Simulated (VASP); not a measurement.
Given:

```
CELL_PARAMETERS angstrom
      0.00000     2.27507     2.27507
      2.27507     0.00000     2.27507
      2.27507     2.27507     0.00000
ATOMIC_POSITIONS crystal
  Ga 0.00000 0.00000 0.00000
  N  0.22802 0.27198 0.27198
```

Calculation: PBE GGA, VASP's PBE PAW potentials (set 64) (plane waves; VASP 6.6.1). Settings: 600 eV cut-off, 10×10×10 Γ-centred mesh, Gaussian smearing of 0.050 eV, potentials Ga_d N.

**Question.** Estimate the energy per atom (σ→0), largest force, band gap (on the k-mesh) with the smallest direct gap where there is one.

**Answer.** 
```
Quantity                                     Result
-----------------------------------  --------------
band gap (on the k-mesh)                    1.37 eV
smallest direct gap (on the k-mesh)         1.37 eV
energy per atom (σ→0)                -6.050 eV/atom
largest force                            1.112 eV/Å
```

The compound is GaN in the zinc blende structure, a metastable form; wurtzite is the usual one. This cell was strained or had an atom moved on purpose.
